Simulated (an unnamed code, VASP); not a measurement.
## Al5InGa8N14 (GaN/AlInN (0001) stack, 4 of 24 barrier cations In): VASP beside the unnamed code

One calculation is typed for both programs; each brings its own data sets. How far apart do they land? The structure shown is the start of the unnamed-code relaxation below; VASP solves that cell, so the two are compared at the walk's first step.

Program: the unnamed code. Level of theory: plane waves, with VASP 6.6.1 beside it; PBE. Results are calculated unless marked as measured.

**1. The starting structure**

The cell holds 112 atoms: 32 Ga, 56 N, 20 Al and 4 In. Cell: a = 6.440 Å, b = 6.440 Å, c = 35.960 Å, α = 90.0°, β = 90.0°, γ = 120.0°. It derives from GaN (wurtzite GaN). Wurtzite (0001) bilayers, 2 x 2 surface cells at the lattice constant of GaN (3.22 A): 8 of GaN and 6 of AlN with 4 of 24 Al given to In at random, periodic; (so at first; earlier steps may have moved the atoms), displaced by a Gaussian of 0.015 A. Lattice constants are starting values near those of PBE. The structure's axis is c.

**2. The unnamed code: relaxation, PBE**

The unnamed code runs on its default PAW (the set named soft_2) files.

The two programs are compared at the cell with which this relaxation starts, whose forces are those of its first step.

input.yaml

```yaml
crystal:
  lattice:
    - [6.44, 0.0, 0.0]
    - [-3.22, 5.5772, 0.0]
    - [0.0, 0.0, 35.96]
  atoms:
    - { symbol: Ga, position: [0.16963, 0.33169, 0.01758] }
    - { symbol: "N", position: [0.16533, 0.33566, 0.0719] }
    - { symbol: Ga, position: [0.00304, 0.99795, 0.09079] }
    - { symbol: "N", position: [0.00139, 0.00393, 0.14486] }
    - { symbol: Ga, position: [0.1654, 0.3323, 0.16399] }
    - { symbol: "N", position: [0.16387, 0.33287, 0.21821] }
    - { symbol: Ga, position: [0.00088, 0.00157, 0.23591] }
    - { symbol: "N", position: [0.00388, 0.00242, 0.29164] }
    - { symbol: Ga, position: [0.16785, 0.33149, 0.30918] }
    - { symbol: "N", position: [0.16413, 0.33261, 0.36451] }
    - { symbol: Ga, position: [0.99786, 0.99893, 0.3818] }
    - { symbol: "N", position: [0.99713, 0.99819, 0.43715] }
    - { symbol: Ga, position: [0.16438, 0.33396, 0.45564] }
    - { symbol: "N", position: [0.16814, 0.33282, 0.50964] }
    - { symbol: Ga, position: [0.00054, 0.00455, 0.52783] }
    - { symbol: "N", position: [0.99877, 0.00051, 0.58375] }
    - { symbol: Al, position: [0.16778, 0.33499, 0.59912] }
    - { symbol: "N", position: [0.16431, 0.33026, 0.65225] }
    - { symbol: Al, position: [0.0003, 0.00158, 0.66887] }
    - { symbol: "N", position: [0.00255, 0.00077, 0.72228] }
    - { symbol: Al, position: [0.16659, 0.3367, 0.73826] }
    - { symbol: "N", position: [0.16663, 0.33465, 0.7914] }
    - { symbol: In, position: [0.00468, 0.00409, 0.80848] }
    - { symbol: "N", position: [0.99481, 0.99612, 0.86075] }
    - { symbol: Al, position: [0.16822, 0.33569, 0.87722] }
    - { symbol: "N", position: [0.16154, 0.33251, 0.93082] }
    - { symbol: Al, position: [0.00156, 0.00205, 0.94651] }
    - { symbol: "N", position: [0.99978, 0.0005, 0.00017] }
    - { symbol: Ga, position: [0.16729, 0.83365, 0.01752] }
    - { symbol: "N", position: [0.16771, 0.83366, 0.07333] }
    - { symbol: Ga, position: [0.00304, 0.5005, 0.0905] }
    - { symbol: "N", position: [0.99908, 0.50114, 0.14575] }
    - { symbol: Ga, position: [0.16592, 0.83345, 0.16326] }
    - { symbol: "N", position: [0.16769, 0.83213, 0.21909] }
    - { symbol: Ga, position: [0.00174, 0.5016, 0.23592] }
    - { symbol: "N", position: [0.00139, 0.50199, 0.29104] }
    - { symbol: Ga, position: [0.16609, 0.83342, 0.30866] }
    - { symbol: "N", position: [0.16854, 0.83561, 0.36394] }
    - { symbol: Ga, position: [0.99905, 0.49647, 0.38208] }
    - { symbol: "N", position: [0.99774, 0.50302, 0.43732] }
    - { symbol: Ga, position: [0.16557, 0.83125, 0.45548] }
    - { symbol: "N", position: [0.16875, 0.82834, 0.51053] }
    - { symbol: Ga, position: [0.00425, 0.50091, 0.52731] }
    - { symbol: "N", position: [0.00177, 0.49951, 0.58262] }
    - { symbol: Al, position: [0.16454, 0.83481, 0.59933] }
    - { symbol: "N", position: [0.16591, 0.83473, 0.65191] }
    - { symbol: Al, position: [0.00193, 0.50013, 0.66844] }
    - { symbol: "N", position: [0.00093, 0.50234, 0.72223] }
    - { symbol: Al, position: [0.16809, 0.8337, 0.73807] }
    - { symbol: "N", position: [0.16842, 0.83396, 0.79172] }
    - { symbol: Al, position: [0.996, 0.49345, 0.808] }
    - { symbol: "N", position: [0.00569, 0.50119, 0.86091] }
    - { symbol: Al, position: [0.16619, 0.83301, 0.87709] }
    - { symbol: "N", position: [0.16336, 0.83194, 0.93006] }
    - { symbol: Al, position: [0.00018, 0.4992, 0.94681] }
    - { symbol: "N", position: [0.00092, 0.50265, 9.0e-05] }
    - { symbol: Ga, position: [0.66922, 0.32823, 0.01753] }
    - { symbol: "N", position: [0.67217, 0.34013, 0.07276] }
    - { symbol: Ga, position: [0.4998, 0.99939, 0.09121] }
    - { symbol: "N", position: [0.50025, 0.00183, 0.14558] }
    - { symbol: Ga, position: [0.66412, 0.33418, 0.16372] }
    - { symbol: "N", position: [0.66953, 0.33304, 0.21832] }
    - { symbol: Ga, position: [0.50163, 0.00065, 0.23649] }
    - { symbol: "N", position: [0.50139, 0.00312, 0.29159] }
    - { symbol: Ga, position: [0.6726, 0.33632, 0.30951] }
    - { symbol: "N", position: [0.66369, 0.33495, 0.36447] }
    - { symbol: Ga, position: [0.50329, 0.00281, 0.38192] }
    - { symbol: "N", position: [0.50116, 0.99849, 0.43797] }
    - { symbol: Ga, position: [0.6612, 0.3286, 0.45426] }
    - { symbol: "N", position: [0.66309, 0.33032, 0.51083] }
    - { symbol: Ga, position: [0.49743, 0.99639, 0.52827] }
    - { symbol: "N", position: [0.49697, 0.99667, 0.58324] }
    - { symbol: Al, position: [0.66753, 0.33216, 0.59959] }
    - { symbol: "N", position: [0.66914, 0.33768, 0.6526] }
    - { symbol: Al, position: [0.50378, 0.00029, 0.66801] }
    - { symbol: "N", position: [0.50497, 0.99853, 0.72183] }
    - { symbol: Al, position: [0.66476, 0.33279, 0.73814] }
    - { symbol: "N", position: [0.66803, 0.33511, 0.79218] }
    - { symbol: In, position: [0.49806, 0.99668, 0.80707] }
    - { symbol: "N", position: [0.4962, 0.9955, 0.8613] }
    - { symbol: Al, position: [0.66509, 0.3325, 0.87708] }
    - { symbol: "N", position: [0.66226, 0.33102, 0.93076] }
    - { symbol: Al, position: [0.50084, 0.99881, 0.94736] }
    - { symbol: "N", position: [0.49649, 0.99907, 0.9999] }
    - { symbol: Ga, position: [0.66277, 0.83854, 0.01795] }
    - { symbol: "N", position: [0.66699, 0.83885, 0.0731] }
    - { symbol: Ga, position: [0.50018, 0.49837, 0.0907] }
    - { symbol: "N", position: [0.49752, 0.50214, 0.14556] }
    - { symbol: Ga, position: [0.6686, 0.83657, 0.16363] }
    - { symbol: "N", position: [0.66765, 0.83408, 0.21827] }
    - { symbol: Ga, position: [0.50402, 0.50415, 0.23669] }
    - { symbol: "N", position: [0.50088, 0.49764, 0.29107] }
    - { symbol: Ga, position: [0.66497, 0.83665, 0.30913] }
    - { symbol: "N", position: [0.66888, 0.83123, 0.36411] }
    - { symbol: Ga, position: [0.50146, 0.50248, 0.38212] }
    - { symbol: "N", position: [0.50051, 0.50004, 0.43723] }
    - { symbol: Ga, position: [0.66418, 0.83355, 0.45487] }
    - { symbol: "N", position: [0.6672, 0.83466, 0.50973] }
    - { symbol: Ga, position: [0.4994, 0.4992, 0.52798] }
    - { symbol: "N", position: [0.50054, 0.49743, 0.58311] }
    - { symbol: Al, position: [0.6695, 0.82938, 0.59865] }
    - { symbol: "N", position: [0.66424, 0.83258, 0.65307] }
    - { symbol: In, position: [0.4991, 0.49813, 0.66878] }
    - { symbol: "N", position: [0.50011, 0.50302, 0.72204] }
    - { symbol: In, position: [0.66901, 0.83155, 0.73931] }
    - { symbol: "N", position: [0.66947, 0.83509, 0.79141] }
    - { symbol: Al, position: [0.49714, 0.49767, 0.80751] }
    - { symbol: "N", position: [0.49852, 0.50076, 0.86061] }
    - { symbol: Al, position: [0.6694, 0.8359, 0.87679] }
    - { symbol: "N", position: [0.66912, 0.83269, 0.93096] }
    - { symbol: Al, position: [0.50253, 0.50302, 0.94619] }
    - { symbol: "N", position: [0.5017, 0.5039, 0.99974] }
kpoints:
  mp_grid: { grid: [3, 3, 1] }
hamiltonian:
  xc: pbe
scf:
  occupations: { method: fermi_dirac, width: 0.025 }
output:
  forces: true
relax:
  f_tol: 0.04
  max_steps: 150
  cell: { fix: [a, b, alpha, beta, gamma] }
```

On the command line:

```bash
> dft run input.yaml --threads 6 --pin off --max-ram 102400MiB --backend cuda --events-out ev --progress --plain --runs-dir out
```

Numbers of over 12 decimals in the logs are rounded to 6 here.

Log:

```text
Engine: dft, x86_64-unknown-linux-gnu
Pseudopotentials: kind: paw
Pseudopotential: Ga, paw, valence charge 13, recommended cutoff 420 eV (normal), Ga.paw
Pseudopotential: N, paw, valence charge 5, recommended cutoff 420 eV (normal), N.paw
Pseudopotential: Al, paw, valence charge 3, recommended cutoff 420 eV (normal), Al.paw
Pseudopotential: In, paw, valence charge 13, recommended cutoff 420 eV (normal), In.paw
Functional definition: PBE
  parameter kappa = 0.804
  parameter beta = 0.066725
  exchange = pbe_x(kappa = kappa, mu = beta*pi^2/3)
  correlation = pbe_c(beta = beta)
device memory: the entry about to start is reckoned to put 26.7 GiB on a device that reports 40.8 GiB free
GPU FFT provider: cuFFT
GPU libraries: cuBLAS 13.8.2, cuFFT 12.4.0, cuSOLVER 12.3.4
Crystal: 112 atoms, lattice volume = 1291.581 Å³
Basis set: ecut = 420 eV, 25309 PW (Γ), exchange–correlation on 90×90×486 points (8 copies of the dense FFT grid, shifted against one another)
Bands: 516, of which v1, the nominal top of the filled ones, is band 404 counted from 1 (403 counted from 0)
Symmetry: 1 space group operations
Space group: P1 (ITA 1), of the structure as read, at distance tolerance 1.1e-4 Å
k-points: 5 of 9 (time reversal used)
Non-local potential: Ga, projectors of the file, l = 0: 2, l = 1: 2, l = 2: 3, l = 3: 1
Non-local potential: N, projectors of the file, l = 0: 2, l = 1: 2, l = 2: 1
Non-local potential: Al, projectors of the file, l = 0: 2, l = 1: 2, l = 2: 1
Non-local potential: In, projectors of the file, l = 0: 2, l = 1: 2, l = 2: 2, l = 3: 2
PAW form: soft (Blöchl's): semilocal exchange-correlation on the pseudo side does not see the compensation charge
PAW one-centre angular grid: Ga, 590 points (default); XC on 64 Gauss nodes
PAW one-centre angular grid: N, 110 points (default); XC on 64 Gauss nodes
PAW one-centre angular grid: Al, 110 points (default); XC on 64 Gauss nodes
PAW one-centre angular grid: In, 590 points (default); XC on 64 Gauss nodes
Initial density: superposition of atomic densities (neutral atoms: chi_scale 0, normalization atom), corrected by the library's trained network
Initial wavefunctions: pseudopotential atomic-orbital guess
GPU buffer pool allocated for 492075 grid points (all kernels)
GPU transforms: local potential and band sums: pruned to the plane-wave sphere, on 45×45×243
Functional: x = pbe(κ = 0.804, μ = 0.219515), c = pbe(β = 0.066725)
SCF iter   1: F=—  HF=-175774.717347 eV  |F-HF|=—  |Δ(HF+E_count)|=         —  Δρ=1.53e-3  dr2=6.82e-2  ethr=1.77e-3  ⟨swp⟩=6.0  Hψ=10850  notcnv=0  defer=105
preconditioner: auto → Resta (q_TF=auto, 2.523 Å⁻¹)  ε∞=4.5  [insulator: Δε(μ)=1.740 eV  Ē_g=15.716 eV  σ=0.025 eV  W_gap=1.00  n_scr=370 (ndim 8)  ℏωp=29.4 eV  f_vac=0.000  D(μ)=0.00/eV (n_scr^D=0)  ε∞_Penn≈4.5]
SCF iter   2: F=—  HF=-175774.715669 eV  |F-HF|=—  |Δ(HF+E_count)|=   1.68e-3  Δρ=8.20e-4  dr2=3.18e-2  ethr=8.44e-6  ⟨swp⟩=2.0  Hψ=3781  notcnv=0  defer=481
SCF iter   3: F=—  HF=-175774.714069 eV  |F-HF|=—  |Δ(HF+E_count)|=   1.60e-3  Δρ=2.53e-4  dr2=7.08e-3  ethr=3.93e-6  ⟨swp⟩=2.0  Hψ=2869  notcnv=0  defer=481
SCF iter   4: F=—  HF=-175774.712311 eV  |F-HF|=—  |Δ(HF+E_count)|=   1.76e-3  Δρ=1.90e-4  dr2=2.88e-3  ethr=8.76e-7  ⟨swp⟩=2.0  Hψ=3985  notcnv=0  defer=481
SCF iter   5: F=—  HF=-175774.711747 eV  |F-HF|=—  |Δ(HF+E_count)|=   5.64e-4  Δρ=8.09e-5  dr2=1.22e-3  ethr=3.56e-7  ⟨swp⟩=2.0  Hψ=3992  notcnv=0  defer=481
SCF iter   6: F=—  HF=-175774.711555 eV  |F-HF|=—  |Δ(HF+E_count)|=   1.93e-4  Δρ=4.50e-5  dr2=2.35e-4  ethr=1.52e-7  ⟨swp⟩=2.0  Hψ=2523  notcnv=0  defer=481
SCF iter   7: F=—  HF=-175774.711513 eV  |F-HF|=—  |Δ(HF+E_count)|=   4.17e-5  Δρ=2.24e-5  dr2=2.30e-5  ethr=2.91e-8  ⟨swp⟩=2.0  Hψ=2683  notcnv=0  defer=481
SCF iter   8: F=—  HF=-175774.712386 eV  |F-HF|=—  |Δ(HF+E_count)|=   8.73e-4  Δρ=1.06e-5  dr2=1.93e-6  ethr=2.85e-9  ⟨swp⟩=2.0  Hψ=4594  notcnv=0  defer=522
SCF iter   9: F=—  HF=-175774.712386 eV  |F-HF|=—  |Δ(HF+E_count)|=   1.89e-8  Δρ=5.44e-6  dr2=4.33e-7  ethr=2.39e-10  ⟨swp⟩=2.0  Hψ=4069  notcnv=0  defer=522
SCF iter  10: F=-175774.712386 eV  HF=-175774.712386 eV  |F-HF|=1.08e-7  |Δ(HF+E_count)|=   2.40e-7  Δρ=1.77e-6  dr2=9.45e-8  ethr=1.24e-11  ⟨swp⟩=4.2  Hψ=8570  notcnv=0
SCF 1 converged in 10 iterations: F = -175774.712386 eV  dr2 = 9.45e-8
  greatest PAW one-centre occupation: 0.995 electrons in one spin orbital (limit 2), on the Ga atom at site 28 (counted from 0), in its partial waves of l = 2
relax step   1: F+E_penalty+E_count = -175774.71238566 eV  Δ(F+E_penalty+E_count) = +0.000e0 eV  max|allowed force component| = 6.482e0 eV/Å  Δτ_max = 0.0000 Å  P = +3.561 GPa  Ω = 1291.581 Å³  fix = [a, b, alpha, beta, gamma]  reactions: a +1.791, b +1.960 GPa; alpha -0.154, beta +0.057, gamma -0.935 GPa/rad  (10 SCF iters, dr2 threshold 1.00e-7 eV, accepted)
[...]
- { symbol: Ga, position: [8.311622755510438e-5, -6.38580108299945e-5, 0.236828] }
    - { symbol: N, position: [0.000274105, 0.000289453, 0.291204] }
    - { symbol: Ga, position: [0.166942, 0.333682, 0.308774] }
    - { symbol: N, position: [0.167146, 0.334064, 0.363146] }
    - { symbol: Ga, position: [1.000390, 1.000824, 0.380728] }
    - { symbol: N, position: [1.000498, 1.001276, 0.435100] }
    - { symbol: Ga, position: [0.167691, 0.334518, 0.452762] }
    - { symbol: N, position: [0.168149, 0.334918, 0.507205] }
    - { symbol: Ga, position: [0.001077, 0.000754308, 0.524632] }
    - { symbol: N, position: [1.001488, 0.000701831, 0.579037] }
    - { symbol: Al, position: [0.162988, 0.333534, 0.594325] }
    - { symbol: N, position: [0.140175, 0.322717, 0.646087] }
    - { symbol: Al, position: [0.00445106, 0.00637675, 0.664460] }
    - { symbol: N, position: [0.028970, 0.018778, 0.717239] }
    - { symbol: Al, position: [0.167008, 0.336713, 0.737013] }
    - { symbol: N, position: [0.177851, 0.358078, 0.790347] }
    - { symbol: In, position: [0.00883049, 0.0022743, 0.811354] }
    - { symbol: N, position: [1.000304, 0.997500, 0.870456] }
    - { symbol: Al, position: [0.167265, 0.335032, 0.882097] }
    - { symbol: N, position: [0.166996, 0.335018, 0.934647] }
    - { symbol: Al, position: [-0.00113115, -0.00166283, 0.950201] }
    - { symbol: N, position: [0.999552, -0.000740116, 0.00279937] }
    - { symbol: Ga, position: [0.166438, 0.832687, 0.020802] }
    - { symbol: N, position: [0.166405, 0.832613, 0.075225] }
    - { symbol: Ga, position: [-0.000257252, 0.499291, 0.092875] }
    - { symbol: N, position: [0.999879, 0.499563, 0.147264] }
    - { symbol: Ga, position: [0.166502, 0.832812, 0.164881] }
    - { symbol: N, position: [0.166708, 0.833218, 0.219249] }
    - { symbol: Ga, position: [5.6935600074026205e-5, 0.499915, 0.236820] }
    - { symbol: N, position: [0.000257735, 0.500308, 0.291197] }
    - { symbol: Ga, position: [0.166926, 0.833642, 0.308800] }
    - { symbol: N, position: [0.167107, 0.833993, 0.363194] }
    - { symbol: Ga, position: [1.000387, 0.500554, 0.380759] }
    - { symbol: N, position: [1.000501, 0.500768, 0.435156] }
    - { symbol: Ga, position: [0.167445, 0.834654, 0.452494] }
    - { symbol: N, position: [0.167723, 0.835207, 0.506700] }
    - { symbol: Ga, position: [0.00150609, 0.502770, 0.524406] }
    - { symbol: N, position: [0.00210129, 0.503957, 0.578607] }
    - { symbol: Al, position: [0.167384, 0.834518, 0.595264] }
    - { symbol: N, position: [0.167202, 0.834151, 0.648364] }
    - { symbol: Al, position: [-0.000634774, 0.498481, 0.664713] }
    - { symbol: N, position: [-0.000157287, 0.499450, 0.718220] }
    - { symbol: Al, position: [0.167195, 0.834151, 0.734189] }
    - { symbol: N, position: [0.152473, 0.804729, 0.786348] }
    - { symbol: Al, position: [1.000835, 0.501440, 0.808498] }
    - { symbol: N, position: [-8.005176416822635e-5, 0.499631, 0.863172] }
    - { symbol: Al, position: [0.163450, 0.826692, 0.883700] }
    - { symbol: N, position: [0.164110, 0.828006, 0.935668] }
    - { symbol: Al, position: [-0.000948832, 0.497897, 0.951378] }
[...]
- { symbol: Ga, position: [0.665649, 0.331334, 0.021168] }
[...]
- { symbol: Ga, position: [0.499524, 0.998877, 0.092924] }
[...]
- { symbol: Ga, position: [0.666546, 0.332854, 0.164847] }
[...]
- { symbol: Ga, position: [0.500052, -6.364808918980303e-5, 0.236828] }
[...]
- { symbol: Ga, position: [0.666945, 0.333681, 0.308774] }
[...]
- { symbol: Ga, position: [0.500657, 0.000823907, 0.380728] }
[...]
- { symbol: Ga, position: [0.667062, 0.334519, 0.452762] }
[...]
- { symbol: Ga, position: [0.499920, 1.000756, 0.524633] }
[...]
- { symbol: Al, position: [0.670794, 0.333534, 0.594325] }
[...]
- { symbol: Al, position: [0.502174, 0.00637911, 0.664461] }
[...]
- { symbol: Al, position: [0.669942, 0.336715, 0.737013] }
[...]
- { symbol: In, position: [0.493659, 1.002295, 0.811353] }
[...]
- { symbol: Al, position: [0.667980, 0.335033, 0.882097] }
[...]
- { symbol: Al, position: [0.499678, 0.998339, 0.950201] }
[...]
- { symbol: Ga, position: [0.666320, 0.832450, 0.020833] }
[...]
- { symbol: Ga, position: [0.499723, 0.499252, 0.092916] }
[...]
- { symbol: Ga, position: [0.666515, 0.832834, 0.164890] }
[...]
- { symbol: Ga, position: [0.500045, 0.499892, 0.236814] }
[...]
- { symbol: Ga, position: [0.666927, 0.833642, 0.308768] }
[...]
- { symbol: Ga, position: [0.500475, 0.500726, 0.380728] }
[...]
- { symbol: Ga, position: [0.667230, 0.834227, 0.452729] }
    - { symbol: N, position: [0.667333, 0.834426, 0.507141] }
    - { symbol: Ga, position: [0.501127, 0.502014, 0.525217] }
    - { symbol: N, position: [0.501448, 0.502649, 0.580214] }
    - { symbol: Al, position: [0.670187, 0.840120, 0.595085] }
    - { symbol: N, position: [0.681398, 0.862543, 0.647544] }
    - { symbol: In, position: [0.499147, 0.498044, 0.664515] }
    - { symbol: N, position: [0.487523, 0.474813, 0.722717] }
    - { symbol: In, position: [0.669929, 0.839615, 0.736945] }
    - { symbol: N, position: [0.654362, 0.808524, 0.794880] }
    - { symbol: Al, position: [0.497800, 0.495390, 0.809802] }
    - { symbol: N, position: [0.497042, 0.493873, 0.863957] }
    - { symbol: Al, position: [0.662986, 0.825764, 0.882780] }
    - { symbol: N, position: [0.664246, 0.828283, 0.935098] }
    - { symbol: Al, position: [0.499188, 0.498167, 0.951064] }
    - { symbol: N, position: [0.499073, 0.497953, 1.003315] }
```

It took 34 s on 1 × NVIDIA H100 80GB HBM3 with 6 threads of AMD EPYC 7R13 (Zen 3), shared host; peak memory 1.5 GiB.

In the SCF lines HF is the Harris–Foulkes energy and dr2 the Hartree energy of the density residual, in eV; the loop may stop once dr2 is under the threshold and the program's other checks hold. Hψ counts applications of the Hamiltonian.

(Continued in part 2 of 2.)

[Lines on the potential files, build, host, timing and source positions are cut from VASP's logs without a mark.]

[Logs are printed without paths, hosts, clocks, repeated set-up lines and the standing remarks that a program may print on its own settings, such as how far it seeks lower states.]

[Hosts, paths, dates, database ids (printed as entryN), source tags and the programs' standing remarks are cut or masked in the printed files.]

[VASP runs that did not converge can be left out without a line of their own.]
